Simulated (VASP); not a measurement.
Consider the following.

```yaml
crystal:
  lattice:
    - [3.09723, 0.00000, 0.00000]
    - [-1.54862, 2.68228, 0.00000]
    - [0.00000, 0.00000, 5.99280]
  atoms:
    - { symbol: V, position: [0.00000, 0.00000, 0.00000] }
    - { symbol: V, position: [0.00000, 0.00000, 0.50000] }
    - { symbol: S, position: [0.66667, 0.33333, 0.25000] }
    - { symbol: S, position: [0.33333, 0.66667, 0.75000] }
```

Method: LDA (Ceperley-Alder, Perdew-Zunger), VASP's LDA PAW potentials (set 64) (plane waves; VASP). Settings: 530 eV cut-off, 10×10×5 Γ-centred mesh, first-order Methfessel-Paxton smearing of 0.10 eV, potentials V_sv S.

Finite-difference elastic constants of metals are sensitive to mesh and smearing; shear constants can be off by tens of GPa.

Question: Give the elastic stiffness tensor with the ions relaxed (GPa, in the frame of the cell).

Answer: 
```
     xx   yy   zz   yz   xz    xy
--  ---  ---  ---  ---  ---  ----
xx  308  113  141  0.0  0.0   0.0
yy  113  308  141  0.0  0.0   0.0
zz  141  141  421  0.0  0.0   0.0
yz  0.0  0.0  0.0  210  0.0   0.0
xz  0.0  0.0  0.0  0.0  210   0.0
xy  0.0  0.0  0.0  0.0  0.0  97.4
```

Question: Estimate the Hill bulk modulus, Hill shear modulus, Young's modulus, Poisson's ratio.

Answer: 
```
Item                 Result
------------------  -------
Hill bulk modulus   200 GPa
Hill shear modulus  137 GPa
Young's modulus     335 GPa
Poisson's ratio       0.220
```

The structure comes from a computed database's VS entry (P6_3/mmc); how it stands against other phases isn't given here. It was relaxed first, which changed the volume by -7 %. The run is not spin-polarised, so no magnetic state was tried.
